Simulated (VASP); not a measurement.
# KTeO3 (Pm-3m) in VASP: further runs

Runs on KTeO3. Level: r2SCAN. Tasks: single point.

All numbers are computed with VASP 6.6.1; they aren't measurements. Logs are shortened: lines on timing, memory, paths and dates and some standing lists are left out, and cuts for length are marked.

## 1. The cell of the first run

It takes space group Pm-3m (No. 221, cubic). The conventional cell has a = 4.056 Å, b = 4.056 Å, c = 4.056 Å, α = 90.00°, β = 90.00°, γ = 90.00°. Within 3.8 Å of K (site symmetry m-3m) lie 12 O at 2.87 Å and 8 Te at 3.51 Å. Within 2.7 Å of Te (site symmetry m-3m) lie 6 O at 2.03 Å. Within 2.7 Å of O (site symmetry 4/mmm) lie 2 Te at 2.03 Å.

## 2. Single point, r2SCAN

The input, POSCAR:

```
KTeO3
1.0
    4.0564823110      0.0000000000      0.0000000000
    0.0000000000      4.0564823110      0.0000000000
    0.0000000000      0.0000000000      4.0564823110
K Te O
1 1 3
Direct
    0.0000000000      0.0000000000      0.0000000000
    0.5000000000      0.5000000000      0.5000000000
    0.5000000000      0.5000000000      0.0000000000
    0.0000000000      0.5000000000      0.5000000000
    0.5000000000      0.0000000000      0.5000000000
```

The input, INCAR.step1:

```
SYSTEM = KTeO3
PREC     = Accurate       ! precision mode
ENCUT    = 520            ! plane-wave cutoff, eV
ISMEAR   = -1             ! smearing method
SIGMA    = 0.1            ! smearing width, eV
LREAL    = .FALSE.        ! projectors in reciprocal space
LASPH    = .TRUE.         ! aspherical terms in the spheres
NELM     = 80             ! most SCF steps
NBANDS   = 24             ! bands
GGA      = PE             ! functional
ALGO     = Normal         ! electronic algorithm
EDIFF    = 1E-4           ! SCF threshold, eV
LWAVE    = .TRUE.         ! write WAVECAR
LCHARG   = .FALSE.        ! write CHGCAR
```

The input, INCAR.step2:

```
SYSTEM = KTeO3
PREC     = Accurate       ! precision mode
ENCUT    = 520            ! plane-wave cutoff, eV
EDIFF    = 1E-6           ! SCF threshold, eV
ISMEAR   = -1             ! smearing method
SIGMA    = 0.1            ! smearing width, eV
LREAL    = .FALSE.        ! projectors in reciprocal space
LASPH    = .TRUE.         ! aspherical terms in the spheres
NELM     = 80             ! most SCF steps
ALGO     = Normal         ! electronic algorithm
ISIF     = 2              ! what is computed and relaxed
LWAVE    = .FALSE.        ! write WAVECAR
LCHARG   = .FALSE.        ! write CHGCAR
METAGGA  = R2SCAN         ! meta-GGA
LMIXTAU  = .TRUE.       
NBANDS   = 24             ! bands
ISTART   = 1
```

The input, KPOINTS:

```
regular mesh
0
G
  11 11 11
  0 0 0
```

Potentials or basis: VASP PAW PBE potentials, release 64 (K_sv, Te, O).

On the command line:

```bash
$ cat potpaw_PBE.64/K_sv/POTCAR potpaw_PBE.64/Te/POTCAR potpaw_PBE.64/O/POTCAR > POTCAR
$ cp INCAR.step1 INCAR
$ mpirun -np 1 vasp_std > vasp.out
$ cp INCAR.step2 INCAR
$ mpirun -np 1 vasp_std > vasp.out
```

OUTCAR:

```text
SYSTEM = KTeO3
   PREC = Accurate
   ENCUT = 520
   EDIFF = 1E-6
   ISMEAR = -1
   LREAL = .FALSE.
   LASPH = .TRUE.
   NELM = 80
   ISIF = 2
   METAGGA = R2SCAN
   ISTART = 1

 ion  position               nearest neighbor table
   1  0.000  0.000  0.000-   3 2.87   4 2.87   5 2.87   4 2.87   5 2.87   3 2.87   4 2.87   4 2.87
                             3 2.87   5 2.87   5 2.87   3 2.87   2 3.51   2 3.51   2 3.51   2 3.51
   2  0.500  0.500  0.500-   3 2.03   4 2.03   5 2.03   3 2.03   5 2.03   4 2.03   1 3.51   1 3.51
                             1 3.51   1 3.51   1 3.51   1 3.51   1 3.51   1 3.51
   3  0.500  0.500  0.000-   2 2.03   2 2.03   1 2.87   1 2.87   1 2.87   1 2.87
   4  0.000  0.500  0.500-   2 2.03   2 2.03   1 2.87   1 2.87   1 2.87   1 2.87
   5  0.500  0.000  0.500-   2 2.03   2 2.03   1 2.87   1 2.87   1 2.87   1 2.87

  LATTYP: Found a simple cubic cell.
 ALAT       =     4.0564823110

  Lattice vectors:

 A1 = (   4.0564823110,   0.0000000000,   0.0000000000)
 A2 = (   0.0000000000,   4.0564823110,   0.0000000000)
 A3 = (   0.0000000000,   0.0000000000,   4.0564823110)

Analysis of symmetry for initial positions (statically):
=====================================================================
 Subroutine PRICEL returns:
 Original cell was already a primitive cell.

 Routine SETGRP: Setting up the symmetry group for a
 simple cubic supercell.

 Subroutine GETGRP returns: Found 48 space group operations
 (whereof 48 operations were pure point group operations)
 out of a pool of 48 trial point group operations.

The static configuration has the point symmetry O_h .

Analysis of symmetry for dynamics (positions and initial velocities):
=====================================================================
 Subroutine PRICEL returns:
 Original cell was already a primitive cell.

 Routine SETGRP: Setting up the symmetry group for a
 simple cubic supercell.

 Subroutine GETGRP returns: Found 48 space group operations
 (whereof 48 operations were pure point group operations)
 out of a pool of 48 trial point group operations.

The dynamic configuration has the point symmetry O_h .

 Subroutine INISYM returns: Found 48 space group operations
 (whereof 48 operations are pure point group operations),
 and found     1 'primitive' translations

----------------------------------------------------------------------------------------

                                     Primitive cell

  volume of cell :      66.7496

  direct lattice vectors                    reciprocal lattice vectors
     4.056482311  0.000000000  0.000000000     0.246519009  0.000000000  0.000000000
     0.000000000  4.056482311  0.000000000     0.000000000  0.246519009  0.000000000
     0.000000000  0.000000000  4.056482311     0.000000000  0.000000000  0.246519009

  length of vectors
     4.056482311  4.056482311  4.056482311     0.246519009  0.246519009  0.246519009

  position of ions in fractional coordinates (direct lattice)
     0.000000000  0.000000000  0.000000000
     0.500000000  0.500000000  0.500000000
     0.500000000  0.500000000  0.000000000
     0.000000000  0.500000000  0.500000000
     0.500000000  0.000000000  0.500000000

  ion indices of the primitive-cell ions
   primitive index   ion index
                 1           1
                 2           2
                 3           3
                 4           4
                 5           5

----------------------------------------------------------------------------------------

 KPOINTS: regular mesh

Automatic generation of k-mesh.
 Grid dimensions read from file:
 generate k-points for:   11   11   11

 Generating k-lattice:

  Cartesian coordinates                     Fractional coordinates (reciprocal lattice)
     0.022410819  0.000000000  0.000000000     0.090909091  0.000000000  0.000000000
     0.000000000  0.022410819  0.000000000     0.000000000  0.090909091  0.000000000
     0.000000000  0.000000000  0.022410819     0.000000000  0.000000000  0.090909091

  Length of vectors
     0.022410819  0.022410819  0.022410819

  Shift w.r.t. Gamma in fractional coordinates (k-lattice)
     0.000000000  0.000000000  0.000000000

 Subroutine IBZKPT returns following result:
 ===========================================

 Found     56 irreducible k-points:

 Following reciprocal coordinates:
            Coordinates               Weight
  0.000000  0.000000  0.000000      1.000000
  0.090909  0.000000  0.000000      6.000000
  0.181818  0.000000  0.000000      6.000000
  0.272727  0.000000  0.000000      6.000000
  0.363636  0.000000  0.000000      6.000000
  0.454545  0.000000  0.000000      6.000000
[... 16 lines left out ...]
  0.181818  0.090909  0.090909     24.000000
  0.272727  0.090909  0.090909     24.000000
 [... further k-points ...]
   k-points           NKPTS =     56   k-points in BZ     NKDIM =     56   number of bands    NBANDS=     24
   number of dos      NEDOS =    301   number of ions     NIONS =      5
   total plane-waves  NPLWV =  27000
   dimension x,y,z NGX =    30 NGY =   30 NGZ =   30
   dimension x,y,z NGXF=    60 NGYF=   60 NGZF=   60
   ions per type =               1   1   3
   NGX,Y,Z   is equivalent  to a cutoff of  12.29, 12.29, 12.29 a.u.
   NGXF,Y,Z  is equivalent  to a cutoff of  24.59, 24.59, 24.59 a.u.
 SYSTEM =  KTeO3
   PREC   = accura    normal or accurate (medium, high low for compatibility)
   ISTART =      1    job   : 0-new  1-cont  2-samecut
   ICHARG =      0    charge: 1-file 2-atom 10-const
   ISPIN  =      1    spin polarized calculation?
   LNONCOLLINEAR =      F non collinear calculations
   LSORBIT =      F    spin-orbit coupling
   LASPH  =      T    aspherical Exc in radial PAW
   ENCUT  =  520.0 eV  38.22 Ry    6.18 a.u.   7.54  7.54  7.54*2*pi/ulx,y,z
   NELM   =     80;   NELMIN=  2; NELMDL=  0     # of ELM steps
   EDIFF  = 0.1E-05   stopping-criterion for ELM
   LREAL  =      F    real-space projection
   EDIFFG = 0.1E-04   stopping-criterion for IOM
   NSW    =      0    number of steps for IOM
   IBRION =     -1    ionic relax: 0-MD 1-quasi-New 2-CG
   NFREE  =      0    steps in history (QN), initial steepest desc. (CG)
   ISIF   =      2    stress and relaxation
   ISYM   =      2    0-nonsym 1-usesym 2-fastsym
   POTIM  = 0.5000    time-step for ionic-motion
   TEBEG  =    0.0;   TEEND  =   0.0 temperature during run
   PSTRESS=    0.0 pullay stress
   NELECT =      33.0000    total number of electrons
   NUPDOWN=      -1.0000    fix difference up-down
   EMIN   =  10.00;   EMAX   =-10.00  energy-range for DOS
   EFERMI =   0.00;   METHOD = LEGACY
   ISMEAR =    -1;   SIGMA  =   0.10  broadening in eV -4-tet -1-fermi 0-gaus
   EFERMI_NEDOS =   21; number of points for ismear=-14 and -15
   IALGO  =     38    algorithm
   IMIX   =      4    mixing-type and parameters
     AMIX     =   0.40;   BMIX     =  1.00
     AMIX_MAG =   1.60;   BMIX_MAG =  1.00
  volume/ion in A,a.u.               =      13.35        90.09
  Fermi-wavevector in a.u.,A,eV,Ry     =   1.294484  2.446219 22.799117  1.675688
  Thomas-Fermi vector in A             =   2.426064
   LORBIT       =      0    0 simple, 1 ext, 2 COOP (PROOUT), +10 PAW based schemes
   METAGGA = R2SCAN    functional components
   LHFCALC =     F    Hartree Fock is set to
   AEXX    =    0.0000 exact exchange contribution
   IVDW    =     0    specifies the selected vdW correction
   LEPSILON=     F    determine dielectric tensor
   LRPA    =     F    only Hartree local field effects (RPA)
 non-spin polarized calculation
  energy-cutoff  :      520.00
  volume of cell :       66.75
 maximum number of plane-waves:      1817
 NGX is ok and might be reduce to    30
   NGX = 15   NGY = 15   NGZ = 15

 number of electron      32.9999983 magnetization

 Free energy of the ion-electron system (eV)
  ---------------------------------------------------
  ext. energy  EPLUGINS =         0.00000000
  ---------------------------------------------------
  free energy    TOTEN  =       -56.19607759 eV

  energy without entropy =      -56.17601446  energy(sigma->0) =      -56.18604602

 E-fermi :   5.1573     XC(G=0): -11.0913

 val. band max:        5.0876497173   @ k =   0.4545   0.0909   0.0909
 cond. band min:       5.2293325516   @ k =   0.3636   0.2727   0.2727
 fundamental gap:      0.1416828343
 Fermi energy:         5.1572541293

 k-point     1 :       0.0000    0.0000    0.0000
  band No.  band energies     occupation
      1     -25.0615      2.00000
      2     -16.9595      2.00000
      3     -13.9521      2.00000
      4     -13.9521      2.00000
      5      -7.8777      2.00000
      6      -7.8777      2.00000
[... 16 lines left out ...]
     23      13.2370      0.00000
     24      14.8310      0.00000

 k-point     2 :       0.0909    0.0000    0.0000
  band No.  band energies     occupation
      1     -25.0598      2.00000
      2     -16.9267      2.00000
      3     -14.0222      2.00000
      4     -13.9508      2.00000
      5      -7.8708      2.00000
      6      -7.8708      2.00000
[... 16 lines left out ...]
     23      13.2943      0.00000
     24      14.5656      0.00000

 k-point     3 :       0.1818    0.0000    0.0000
  band No.  band energies     occupation
      1     -25.0553      2.00000
      2     -16.8313      2.00000
      3     -14.2153      2.00000
      4     -13.9469      2.00000
      5      -7.8522      2.00000
      6      -7.8522      2.00000
[... 16 lines left out ...]
     23      13.4640      0.00000
     24      13.8470      0.00000

 k-point     4 :       0.2727    0.0000    0.0000
  band No.  band energies     occupation
      1     -25.0495      2.00000
      2     -16.6844      2.00000
      3     -14.4861      2.00000
      4     -13.9417      2.00000
      5      -7.8277      2.00000
      6      -7.8277      2.00000
[... 16 lines left out ...]
     23      13.3478      0.00000
     24      13.7375      0.00000

 k-point     5 :       0.3636    0.0000    0.0000
  band No.  band energies     occupation
      1     -25.0441      2.00000
      2     -16.5143      2.00000
      3     -14.7668      2.00000
      4     -13.9369      2.00000
      5      -7.8049      2.00000
      6      -7.8049      2.00000
[... 16 lines left out ...]
     23      13.7915      0.00000
     24      14.0894      0.00000

 k-point     6 :       0.4545    0.0000    0.0000
  band No.  band energies     occupation
      1     -25.0409      2.00000
      2     -16.3844      2.00000
      3     -14.9612      2.00000
      4     -13.9341      2.00000
      5      -7.7913      2.00000
      6      -7.7913      2.00000
[... 16 lines left out ...]
     23      14.4204      0.00000
     24      14.5619      0.00000
[... 379 lines left out ...]
 k-point    21 :       0.4545    0.4545    0.0000
  band No.  band energies     occupation
      1     -25.0258      2.00000
      2     -15.5292      2.00000
      3     -15.0012      2.00000
      4     -14.9119      2.00000
      5      -7.8501      2.00000
      6      -7.8474      2.00000
[... 16 lines left out ...]
     23      14.9245      0.00000
     24      14.9768      0.00000

 k-point    22 :       0.0909    0.0909    0.0909
  band No.  band energies     occupation
      1     -25.0566      2.00000
      2     -16.8602      2.00000
      3     -14.0519      2.00000
      4     -14.0519      2.00000
      5      -7.8625      2.00000
      6      -7.8625      2.00000
[... 16 lines left out ...]
     23      13.3598      0.00000
     24      14.5131      0.00000

 k-point    23 :       0.1818    0.0909    0.0909
  band No.  band energies     occupation
      1     -25.0523      2.00000
      2     -16.7630      2.00000
      3     -14.2357      2.00000
      4     -14.0468      2.00000
      5      -7.8504      2.00000
      6      -7.8499      2.00000
[... 16 lines left out ...]
     23      13.4072      0.00000
     24      13.9748      0.00000

 k-point    24 :       0.2727    0.0909    0.0909
  band No.  band energies     occupation
      1     -25.0467      2.00000
      2     -16.6130      2.00000
      3     -14.4965      2.00000
      4     -14.0401      2.00000
      5      -7.8332      2.00000
      6      -7.8296      2.00000
[... 16 lines left out ...]
     23      13.2914      0.00000
     24      13.9708      0.00000

 [... further k-points ...]
[... 5 lines left out ...]
  --------------------------------------------------------------------------------------
  -------------------------------------------------------------------------------------
  Total        0.7231931      0.7231931      0.7231931      0.0000000      0.0000000     -0.0000000
  in kB       17.3586551     17.3586551     17.3586551      0.0000000      0.0000000     -0.0000000
  external PRESSURE =      17.3586551 kB  Pullay stress =       0.0000000 kB

 VOLUME and BASIS-vectors are now :
 -----------------------------------------------------------------------------
  energy-cutoff  :      520.00
  volume of cell :       66.75
      direct lattice vectors                 reciprocal lattice vectors
     4.056482311  0.000000000  0.000000000     0.246519009  0.000000000  0.000000000
     0.000000000  4.056482311  0.000000000     0.000000000  0.246519009  0.000000000
     0.000000000  0.000000000  4.056482311     0.000000000  0.000000000  0.246519009

 POSITION                                       TOTAL-FORCE (eV/Angst)
 -----------------------------------------------------------------------------------
      0.00000      0.00000      0.00000         0.000000      0.000000      0.000000
      2.02824      2.02824      2.02824         0.000000      0.000000      0.000000
      2.02824      2.02824      0.00000         0.000000      0.000000      0.000000
      0.00000      2.02824      2.02824         0.000000      0.000000      0.000000
      2.02824      0.00000      2.02824         0.000000      0.000000      0.000000
 -----------------------------------------------------------------------------------
    total drift:                                0.000000      0.000000     -0.000000

  FREE ENERGIE OF THE ION-ELECTRON SYSTEM (eV)
  ---------------------------------------------------
  free  energy   TOTEN  =       -56.1960775861 eV

  energy  without entropy=      -56.1760144636  energy(sigma->0) =      -56.18604602
```

Wall time 2.5 min (1 thread of Intel Xeon 6975P-C (Granite Rapids), shared host); peak memory 0.23 GiB.

What came out:

* Free energy: -56.1961 eV
* Pressure: 1.7 GPa

Levels at points of the mesh, in eV from the Fermi level:
```tsv
k point	band 13	band 14	band 15	band 16	band 17	band 18	band 19	band 20	band 21	band 22
(0.00, 0.00, 0.00)	-2.98	-2.98	-2.92	-2.92	-2.92	6.13	6.85	6.85	8.08	8.08
```

Caveat: the PAW data sets were made with another functional, which shifts forces and pressure a little; spin-orbit coupling is left out, which moves the levels of the heavy elements; an odd number of electrons without spin polarisation forces a metal; a magnetic or distorted state may lie lower.

(Part 1 of 2 ends here.)
